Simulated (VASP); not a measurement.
# How precision settings and SCF solver change a VASP run on MnAu2

A convergence test on MnAu2: the precision settings and SCF solver. The atoms are off their equilibrium sites, so that forces can be compared too. The series runs use PBEsol. The precision settings tried: PREC = Low; PREC = Medium; PREC = Normal; PREC = Single; PREC = Accurate; LREAL = Auto; ADDGRID = .TRUE.; LASPH = .FALSE.. The SCF solver tried: ALGO = Normal; ALGO = Fast; ALGO = VeryFast; ALGO = All; ALGO = Damped; AMIX = 0.1, BMIX = 0.01; AMIX = 0.8; IMIX = 1, AMIX = 0.2. The atoms of the start are displaced at random from the sites of a I4/mmm cell.

Program: VASP 6.6.1. Level of theory: PBEsol, spin-polarised from a ferromagnetic start (one magnetic atom a cell); plane waves and PAW (Mn_pv, Au). Results are calculated unless marked as measured.

**1. The starting structure**

Symmetry: P1, No. 1, triclinic system. The conventional cell has a = 3.388 Å, b = 3.388 Å, c = 4.990 Å, α = 109.84°, β = 109.84°, γ = 90.00°. Mn has 10 Au at 2.70 to 3.02 Å nearest. Nearest to Au lie 5 Mn at 2.70 to 3.02 Å and 5 Au at 2.77 to 2.93 Å. Au has 5 Au at 2.77 to 2.93 Å and 5 Mn at 2.78 to 2.96 Å nearest. Farther neighbours are not listed.

**2. Precision settings: PREC = Low**

PREC sets the FFT grids, and LREAL, ADDGRID and LASPH trade speed for accuracy. PBEsol restores the gradient expansion of exchange and is tuned for the cells of solids.

Contents of INCAR:

```
SYSTEM = MnAu2
PREC = Low
ENCUT = 400
EDIFF = 1E-06
NELM = 100
ISMEAR = -1
SIGMA = 0.05
LREAL = .FALSE.
ALGO = Normal
GGA = PS
NBANDS = 28
ISPIN = 2
MAGMOM = 4 0 0
LASPH = .TRUE.
LMAXMIX = 4
LORBIT = 11
LWAVE = .FALSE.
LCHARG = .FALSE.
KPAR = 4
ISIF = 2
```

Contents of POSCAR:

```
MnAu2
1.0
    0.0000000000     -3.3882358368      0.0000000000
   -3.3882358368      0.0000000000      0.0000000000
    1.6941179184     -1.6941179184     -4.3776572986
Mn Au
1 2
Direct
   -0.0003320000     -0.0004270000     -0.0047280000
    0.6400600000      0.3357150000      0.6859990000
    0.3365730000      0.6600160000      0.3185210000
```

Contents of KPOINTS:

```
Automatic mesh
0
Gamma
6 6 5
0 0 0
```

The projector-augmented-wave data sets are Mn_pv and Au (PBE family, release 64).

Command:

```console
$ mpirun -np 4 vasp_std
```

Log:

```text
[banner, memory and clock lines left out]
running    4 mpi-ranks, on    1 nodes
 distrk:  each k-point on    1 cores,    4 groups
 distr:  one band on    1 cores,    1 groups

 POSCAR found type information on POSCAR MnAu
 POSCAR found :  2 types and       3 ions
|                                                                             |
|               ----> ADVICE to this user running VASP <----                  |
|                                                                             |
|     You enforced a specific xc type in the INCAR file but a different       |
|     [... a line on the potential file left out ...]
|     I HOPE YOU KNOW WHAT YOU ARE DOING!                                     |
|                                                                             |

 LDA part: xc-table for (Slater+PW92), standard interpolation
|                                                                             |
|           W    W    AA    RRRRR   N    N  II  N    N   GGGG   !!!           |
|           W    W   A  A   R    R  NN   N  II  NN   N  G    G  !!!           |
|           W    W  A    A  R    R  N N  N  II  N N  N  G       !!!           |
|           W WW W  AAAAAA  RRRRR   N  N N  II  N  N N  G  GGG   !            |
|           WW  WW  A    A  R   R   N   NN  II  N   NN  G    G                |
|           W    W  A    A  R    R  N    N  II  N    N   GGGG   !!!           |
|                                                                             |
|     Your reciprocal lattice and k-lattice belong to different lattice       |
|     classes:                                                                |
|                                                                             |
|        The reciprocal lattice is body-centered tetragonal,                  |
|        whereas your k-lattice is base-centered monoclinic.                  |
|                                                                             |
|     Results are often still useful ...                                      |
|                                                                             |

 POSCAR, INCAR and KPOINTS ok, starting setup
 FFT: planning ... GRIDC
 FFT: planning ... GRID_SOFT
 FFT: planning ... GRID
 WAVECAR not read
 entering main loop
       N       E                     dE             d eps       ncg     rms          rms(c)
DAV:   1     0.257648164918E+03    0.25765E+03   -0.15641E+04 10400   0.111E+03
DAV:   2    -0.943352650263E+01   -0.26708E+03   -0.25120E+03 10528   0.317E+02
DAV:   3    -0.192029903471E+02   -0.97695E+01   -0.96394E+01 11400   0.686E+01
DAV:   4    -0.193013315855E+02   -0.98341E-01   -0.98302E-01 11536   0.680E+00
DAV:   5    -0.193031515265E+02   -0.18199E-02   -0.18199E-02 11120   0.926E-01    0.150E+01
DAV:   6    -0.180931459826E+02    0.12100E+01   -0.63592E+00 11004   0.284E+01    0.113E+01
DAV:   7    -0.178120095533E+02    0.28114E+00   -0.19052E+00 11064   0.282E+01    0.820E+00
DAV:   8    -0.176801609892E+02    0.13185E+00   -0.30154E-01 11116   0.604E+00    0.392E+00
DAV:   9    -0.176698879261E+02    0.10273E-01   -0.42360E-02 11936   0.260E+00    0.175E+00
DAV:  10    -0.176703616403E+02   -0.47371E-03   -0.12965E-02 11144   0.106E+00    0.228E-01
DAV:  11    -0.176705735828E+02   -0.21194E-03   -0.12916E-03 11160   0.420E-01    0.760E-02
DAV:  12    -0.176705989484E+02   -0.25366E-04   -0.15635E-04 11200   0.838E-02    0.401E-02
DAV:  13    -0.176705990889E+02   -0.14055E-06   -0.96651E-06 11344   0.211E-02
   1 F= -.17670599E+02 E0= -.17666206E+02  d E =-.878704E-02  mag=     4.0900
```

Run time: 14 s. Hardware: 4 MPI ranks of Intel Xeon 6975P-C (Granite Rapids), shared host; peak memory 0.78 GiB; 49 s of CPU time.

The logs omit lines about the potential files and the build; timing stands in the text.

From OUTCAR (step 2):

```text
ion  position               nearest neighbor table
   1  1.000  1.000  0.995-   2 2.70   2 2.74   2 2.76   3 2.78   3 2.78   3 2.78   3 2.79   2 2.80
                             3 2.96   2 3.02
   2  0.640  0.336  0.686-   1 2.70   1 2.74   1 2.76   3 2.77   1 2.80   3 2.84   3 2.88   3 2.90
                             3 2.93   1 3.02
   3  0.337  0.660  0.319-   2 2.77   1 2.78   1 2.78   1 2.78   1 2.79   2 2.84   2 2.88   2 2.90
                             2 2.93   1 2.96

  LATTYP: Found a body centered tetragonal cell.
 ALAT       =     3.3882358368
 C/A-ratio  =     2.5840334082

 Subroutine GETGRP returns: Found  1 space group operations
 (whereof  1 operations were pure point group operations)

The static configuration has the point symmetry C_1 .

 Found     92 irreducible k-points:

   k-points           NKPTS =     92   k-points in BZ     NKDIM =     92   number of bands    NBANDS=     28

   dimension x,y,z NGX =    18 NGY =   18 NGZ =   24
   dimension x,y,z NGXF=    20 NGYF=   20 NGZF=   30

   ENCUT  =  400.0 eV  29.40 Ry    5.42 a.u.   5.53  5.53  8.14*2*pi/ulx,y,z

   NELECT =      35.0000    total number of electrons

 k-points in reciprocal lattice and weights: Automatic mesh
   0.00000000  0.00000000  0.00000000       0.006
   0.16666667  0.00000000 -0.00000000       0.011
   0.33333333  0.00000000 -0.00000000       0.011
   0.50000000  0.00000000 -0.00000000       0.006
   0.00000000  0.16666667  0.00000000       0.011
   0.16666667  0.16666667  0.00000000       0.011
   0.33333333  0.16666667 -0.00000000       0.011
   0.50000000  0.16666667 -0.00000000       0.011
  -0.33333333  0.16666667  0.00000000       0.011
[...]
-0.33333333 -0.16666667  0.40000000       0.011
  -0.16666667 -0.16666667  0.40000000       0.011

 average (electrostatic) potential at core
       1 -66.0413       2 -65.1276       3 -65.0916

 E-fermi :   8.5636

 spin component 1
 k-point     1 :       0.0000    0.0000    0.0000
  band No.  band energies     occupation
    ...
     15       5.5525      1.00000
     16       6.0150      1.00000
     17       6.0313      1.00000
     18       6.4752      1.00000
     19       6.8542      1.00000
     20      10.5776      0.00000
     21      11.0205      0.00000
     22      17.5980      0.00000
     23      17.6043      0.00000
     24      17.7007      0.00000
    ...

 k-point     2 :       0.1667    0.0000   -0.0000
  band No.  band energies     occupation
    ...
     15       5.6947      1.00000
     16       6.0171      1.00000
     17       6.4181      1.00000
     18       6.6282      1.00000
     19       7.1081      1.00000
     20       9.9780      0.00000
     21      12.5660      0.00000
     22      13.6731      0.00000
     23      15.4344      0.00000
     24      17.0451      0.00000
    ...

 k-point     3 :       0.3333    0.0000   -0.0000
  band No.  band energies     occupation
    ...
     15       5.8735      1.00000
     16       6.2828      1.00000
     17       6.3515      1.00000
     18       7.0607      1.00000
     19       7.1577      1.00000
     20       8.9751      0.00027
     21       9.7381      0.00000
     22      13.1976      0.00000
     23      15.7569      0.00000
     24      17.8850      0.00000
    ...

 k-point     4 :       0.5000    0.0000   -0.0000
  band No.  band energies     occupation
    ...
     17       6.8268      1.00000
     18       6.8615      1.00000
     19       7.1222      1.00000
     20       7.2325      1.00000
     21       8.1640      0.99966
     22      12.6928      0.00000
     23      18.6615      0.00000
     24      19.7897      0.00000
     25      19.8836      0.00000
     26      20.4157      0.00000
    ...

 k-point     5 :       0.0000    0.1667    0.0000
  band No.  band energies     occupation
    ...
     15       5.6876      1.00000
     16       6.0068      1.00000
     17       6.4194      1.00000
     18       6.6461      1.00000
     19       7.0891      1.00000
     20       9.9593      0.00000
     21      12.5829      0.00000
     22      13.6891      0.00000
     23      15.4216      0.00000
     24      17.0435      0.00000
    ...

 k-point     6 :       0.1667    0.1667    0.0000
  band No.  band energies     occupation
    ...
     15       5.6449      1.00000
     16       6.0668      1.00000
     17       6.4069      1.00000
     18       6.7686      1.00000
     19       7.0456      1.00000
     20      11.5520      0.00000
     21      11.8802      0.00000
     22      13.9114      0.00000
     23      14.6408      0.00000
     24      15.5159      0.00000
    ...

  Total       -2.0739045     -2.0787495     -1.7518489     -0.0579713      0.0209697      0.0230275
  in kB      -66.1165704    -66.2710290    -55.8493604     -1.8481402      0.6685178      0.7341228
  external PRESSURE =     -62.7456533 kB  Pullay stress =       0.0000000 kB

  energy-cutoff  :      400.00
  volume of cell :       50.26
      direct lattice vectors                 reciprocal lattice vectors
     0.000000000 -3.388235837  0.000000000     0.000000000 -0.295138842  0.114216341
    -3.388235837  0.000000000  0.000000000    -0.295138842  0.000000000 -0.114216341
     1.694117918 -1.694117918 -4.377657299     0.000000000  0.000000000 -0.228432683

 POSITION                                       TOTAL-FORCE (eV/Angst)
 -----------------------------------------------------------------------------------
     -1.70068     -5.07322     -4.35696         0.108771      0.145288     -0.167722
      0.02468     -3.33084     -3.00307        -0.164232     -0.207234      0.377705
     -1.69668     -1.68000     -1.39438         0.055461      0.061946     -0.209983
 -----------------------------------------------------------------------------------
    total drift:                                0.011842     -0.012048     -0.036247

  FREE ENERGIE OF THE ION-ELECTRON SYSTEM (eV)
  ---------------------------------------------------
  free  energy   TOTEN  =       -17.6705990889 eV

  energy  without entropy=      -17.6618120476  energy(sigma->0) =      -17.66620557

 total charge
# of ion       s       p       d       tot
------------------------------------------
    1        0.265   6.208   4.936  11.409
    2        0.624   0.390   8.677   9.691
    3        0.617   0.384   8.679   9.679
--------------------------------------------------
tot          1.506   6.982  22.291  30.779

 magnetization (x)
# of ion       s       p       d       tot
------------------------------------------
    1        0.026   0.019   3.826   3.871
    2       -0.035  -0.019   0.100   0.047
    3       -0.034  -0.019   0.094   0.041
--------------------------------------------------
tot         -0.043  -0.018   4.020   3.958

[... 6 further parts left out ...]
```

The cell holds one magnetic atom, so no antiferromagnetic order fits into it. The k-mesh is coarse for a metal. The PAW data sets were made with PBE, which is usual practice but a small mismatch for other functionals.

This step gave:

- electronic steps: 13
- electrons: 35
- bands: 28
- irreducible k points: 92
- symmetry operations: 1
- free energy (TOTEN): -17.67 eV
- energy at zero smearing: -17.67 eV
- Fermi energy: 8.564 eV
- pressure: -6.275 GPa
- moment of the cell, from the last line of the log: 4.09 μB
- metallic: yes

Spin moment in the PAW sphere by atom:

```
atom  spin moment in the PAW sphere (μB)
 Mn1                                3.87
 Au2                                0.05
 Au3                                0.04
```

The series starts at -5.8887 eV an atom and -6.27 GPa, after 13 cycles in 14 s.

**3. Precision settings: PREC = Medium**

Edit INCAR of step 2 so:

```diff
@@ -1,3 +1,3 @@
 SYSTEM = MnAu2
-PREC = Low
+PREC = Medium
 ENCUT = 400
```

POSCAR is that of step 2.

KPOINTS is that of step 2.

Command:

```console
$ mpirun -np 4 vasp_std
```

Log:

```text
[banner, memory and clock lines left out]
running    4 mpi-ranks, on    1 nodes
[...]
[... a notice as in an earlier step ...]

 LDA part: xc-table for (Slater+PW92), standard interpolation
 [... a notice as in an earlier step ...]

 POSCAR, INCAR and KPOINTS ok, starting setup
[...]
entering main loop
       N       E                     dE             d eps       ncg     rms          rms(c)
DAV:   1     0.257647358948E+03    0.25765E+03   -0.15641E+04 10400   0.111E+03
DAV:   2    -0.943344083923E+01   -0.26708E+03   -0.25120E+03 10528   0.317E+02
DAV:   3    -0.192030549753E+02   -0.97696E+01   -0.96396E+01 11400   0.686E+01
DAV:   4    -0.193013879736E+02   -0.98333E-01   -0.98293E-01 11536   0.680E+00
[...]
DAV:  11    -0.176703911897E+02   -0.21361E-03   -0.12900E-03 11160   0.419E-01    0.759E-02
DAV:  12    -0.176704167046E+02   -0.25515E-04   -0.15605E-04 11212   0.837E-02    0.401E-02
DAV:  13    -0.176704168841E+02   -0.17948E-06   -0.96423E-06 11344   0.211E-02
   1 F= -.17670417E+02 E0= -.17666026E+02  d E =-.878096E-02  mag=     4.0902
```

It took 14 s on 4 MPI ranks; peak memory 0.83 GiB; 51 s of CPU time.

Parts of OUTCAR (step 3):

```text
  Total       -2.0205101     -2.0261019     -1.7537850     -0.0573420      0.0074337      0.0354327
  in kB      -64.4143429    -64.5926120    -55.9110832     -1.8280762      0.2369885      1.1296021
  external PRESSURE =     -61.6393460 kB  Pullay stress =       0.0000000 kB

 POSITION                                       TOTAL-FORCE (eV/Angst)
 -----------------------------------------------------------------------------------
     -1.70068     -5.07322     -4.35696         0.098056      0.154221     -0.137749
      0.02468     -3.33084     -3.00307        -0.158111     -0.211644      0.362515
     -1.69668     -1.68000     -1.39438         0.060055      0.057423     -0.224766
 -----------------------------------------------------------------------------------
    total drift:                               -0.005208      0.004416      0.011208

  FREE ENERGIE OF THE ION-ELECTRON SYSTEM (eV)
  ---------------------------------------------------
  free  energy   TOTEN  =       -17.6704168841 eV

  energy  without entropy=      -17.6616359195  energy(sigma->0) =      -17.66602640

 magnetization (x)
# of ion       s       p       d       tot
------------------------------------------
    1        0.026   0.019   3.826   3.871
    2       -0.035  -0.019   0.100   0.047
    3       -0.034  -0.019   0.094   0.041
--------------------------------------------------
tot         -0.043  -0.018   4.020   3.959

[... 2 parts as in an earlier step ...]

[... 1 further part left out ...]
[key lines of the parts left out:]
E-fermi :   8.5636
```

Against the first of the series the energy moves by +0.06 meV an atom and the pressure by +0.11 GPa, after 13 cycles in 14 s.

**4. Precision settings: PREC = Normal**

Edit INCAR of step 3 so:

```diff
@@ -1,3 +1,3 @@
 SYSTEM = MnAu2
-PREC = Medium
+PREC = Normal
 ENCUT = 400
```

POSCAR is that of step 3.

KPOINTS is that of step 3.

Command:

```console
$ mpirun -np 4 vasp_std
```

Log:

```text
[... set-up lines as in an earlier step ...]
 entering main loop
       N       E                     dE             d eps       ncg     rms          rms(c)
DAV:   1     0.257647638168E+03    0.25765E+03   -0.15641E+04 10400   0.111E+03
DAV:   2    -0.943311690485E+01   -0.26708E+03   -0.25120E+03 10528   0.317E+02
DAV:   3    -0.192027281200E+02   -0.97696E+01   -0.96396E+01 11400   0.686E+01
DAV:   4    -0.193010611739E+02   -0.98333E-01   -0.98293E-01 11536   0.680E+00
[...]
DAV:  11    -0.176699838639E+02   -0.21362E-03   -0.12903E-03 11160   0.419E-01    0.759E-02
DAV:  12    -0.176700093816E+02   -0.25518E-04   -0.15605E-04 11212   0.837E-02    0.401E-02
DAV:  13    -0.176700095572E+02   -0.17567E-06   -0.96442E-06 11336   0.211E-02
   1 F= -.17670010E+02 E0= -.17665619E+02  d E =-.878085E-02  mag=     4.0902
```

The job ended after 15 s (4 MPI ranks; peak memory 0.83 GiB).

Parts of OUTCAR (step 4):

```text
  Total       -2.0294480     -2.0353804     -1.7575780     -0.0555001      0.0105879      0.0326515
  in kB      -64.6992870    -64.8884116    -56.0320061     -1.7693556      0.3375459      1.0409365
  external PRESSURE =     -61.8732349 kB  Pullay stress =       0.0000000 kB

 POSITION                                       TOTAL-FORCE (eV/Angst)
 -----------------------------------------------------------------------------------
     -1.70068     -5.07322     -4.35696         0.101520      0.151616     -0.145636
      0.02468     -3.33084     -3.00307        -0.159985     -0.210423      0.366279
     -1.69668     -1.68000     -1.39438         0.058465      0.058807     -0.220643
 -----------------------------------------------------------------------------------
    total drift:                                0.000470     -0.000110     -0.001058

  FREE ENERGIE OF THE ION-ELECTRON SYSTEM (eV)
  ---------------------------------------------------
  free  energy   TOTEN  =       -17.6700095572 eV

  energy  without entropy=      -17.6612287072  energy(sigma->0) =      -17.66561913

[... 3 parts as in an earlier step ...]

[... 1 further part left out ...]
[key lines of the parts left out:]
E-fermi :   8.5635
```

Against the first of the series the energy moves by +0.20 meV an atom and the pressure by +0.09 GPa, after 13 cycles in 15 s.

**5. Precision settings: PREC = Single**

Edit INCAR of step 4 so:

```diff
@@ -1,3 +1,3 @@
 SYSTEM = MnAu2
-PREC = Normal
+PREC = Single
 ENCUT = 400
```

POSCAR is that of step 4.

KPOINTS is that of step 4.

Command:

```console
$ mpirun -np 4 vasp_std
```

Log:

```text
[... set-up lines as in an earlier step ...]
 entering main loop
       N       E                     dE             d eps       ncg     rms          rms(c)
DAV:   1     0.257646745619E+03    0.25765E+03   -0.15641E+04 10400   0.111E+03
DAV:   2    -0.943407020240E+01   -0.26708E+03   -0.25120E+03 10528   0.317E+02
DAV:   3    -0.192036389884E+02   -0.97696E+01   -0.96395E+01 11400   0.686E+01
DAV:   4    -0.193019701657E+02   -0.98331E-01   -0.98292E-01 11536   0.680E+00
[...]
DAV:  11    -0.176710433140E+02   -0.21365E-03   -0.12900E-03 11160   0.419E-01    0.759E-02
DAV:  12    -0.176710688394E+02   -0.25525E-04   -0.15609E-04 11200   0.837E-02    0.401E-02
DAV:  13    -0.176710690191E+02   -0.17974E-06   -0.96449E-06 11344   0.211E-02
   1 F= -.17671069E+02 E0= -.17666678E+02  d E =-.878165E-02  mag=     4.0902
```

It took 17 s on 4 MPI ranks; peak memory 0.81 GiB; 63 s of CPU time.

Parts of OUTCAR (step 5):

```text
  Total       -2.0256791     -2.0310647     -1.7548341     -0.0493058      0.0150256      0.0273660
  in kB      -64.5791312    -64.7508274    -55.9445282     -1.5718819      0.4790195      0.8724346
  external PRESSURE =     -61.7581623 kB  Pullay stress =       0.0000000 kB

 POSITION                                       TOTAL-FORCE (eV/Angst)
 -----------------------------------------------------------------------------------
     -1.70068     -5.07322     -4.35696         0.098872      0.152623     -0.136456
      0.02468     -3.33084     -3.00307        -0.158613     -0.210930      0.362494
     -1.69668     -1.68000     -1.39438         0.059741      0.058307     -0.226038
 -----------------------------------------------------------------------------------
    total drift:                               -0.003749      0.001127      0.013338

  FREE ENERGIE OF THE ION-ELECTRON SYSTEM (eV)
  ---------------------------------------------------
  free  energy   TOTEN  =       -17.6710690191 eV

  energy  without entropy=      -17.6622873666  energy(sigma->0) =      -17.66667819

[... 3 parts as in an earlier step ...]

[... 1 further part left out ...]
[key lines of the parts left out:]
E-fermi :   8.5636
```

Against the first of the series the energy moves by -0.16 meV an atom and the pressure by +0.10 GPa, after 13 cycles in 17 s.

[end of part 1 of 3]

[Lines on the potential files, build, host, timing and source positions are cut from VASP's logs without a mark.]

[Logs are printed without paths, hosts, clocks, repeated set-up lines and the standing remarks that a program may print on its own settings, such as how far it seeks lower states.]

[Hosts, paths, dates, database ids (printed as entryN), source tags and the programs' standing remarks are cut or masked in the printed files.]

[A measured line is paired with the nearest computed mode of its activity, which favours agreement.]

[In band tables of VASP the shares of atoms and orbitals are scaled to a sum of 1 inside the atoms' spheres.]
